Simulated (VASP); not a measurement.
Consider the following.

```xyz
12
Lattice="3.8331 0.0000 0.0000 0.0000 5.4208 0.0000 0.0000 0.0000 26.6975" Properties=species:S:1:pos:R:3 pbc="T T T"
K      0.0000     0.0000     8.5574
K      1.9165     2.7104    10.4740
K      0.0000     0.0000    12.3905
K      1.9165     2.7104    14.3070
K      0.0000     0.0000    16.2236
K      1.9165     2.7104    18.1401
F      1.9165     0.0000    10.4740
F      0.0000     2.7104     8.5574
F      1.9165     0.0000    14.3070
F      0.0000     2.7104    12.3905
F      1.9165     0.0000    18.1401
F      0.0000     2.7104    16.2236
```

These are PBE GGA, VASP's PBE PAW potentials (set 64) (plane waves; VASP 6.6.1) values and carry that method's errors. Run with PREC = Normal, EDIFF = 1E-5, 450 eV cut-off, 5×4×1 Γ-centred mesh, Gaussian smearing of 0.050 eV, potentials K_sv F.

At this cut-off the stress carries a Pulay error, which pulls relaxed volumes low.

### Question
The ions are relaxed. Give the cell that the relaxation ends in.

### Answer

```xyz
12
Lattice="3.8331 0.0000 0.0000 0.0000 5.4208 0.0000 0.0000 0.0000 26.6975" Properties=species:S:1:pos:R:3 pbc="T T T"
K      0.0000     0.0000     8.6195
K      1.9165     2.7104    10.4009
K      0.0000     0.0000    12.4028
K      1.9165     2.7104    14.2947
K      0.0000     0.0000    16.2966
K      1.9165     2.7104    18.0780
F      1.9165     0.0000    10.3833
F      0.0000     2.7104     8.6404
F      1.9165     0.0000    14.2887
F      0.0000     2.7104    12.4089
F      1.9165     0.0000    18.0571
F      0.0000     2.7104    16.3142
```

### Question
How much energy does the relaxation gain?

### Answer
The energy (σ→0) changes by -5.6 meV/atom, in 8 ionic steps.

| step | E(σ→0) (eV) | max force (eV/Å) | pressure (GPa) | volume (Å³) |
|---|---|---|---|---|
| 1 | -48.7361 | 0.228 | -0.88 | 554.72 |
| 2 | -48.7520 | 0.198 | -0.86 | 554.72 |
| 3 | -48.7871 | 0.130 | -0.79 | 554.72 |
| 4 | -48.7947 | 0.172 | -0.58 | 554.72 |
| 5 | -48.8025 | 0.059 | -0.70 | 554.72 |
| 6 | -48.8025 | 0.065 | -0.68 | 554.72 |
| 7 | -48.8037 | 0.036 | -0.68 | 554.72 |
| 8 | -48.8039 | 0.030 | -0.67 | 554.72 |

The cell is a thin slab with vacuum, built from KF (rock salt): (110) face.
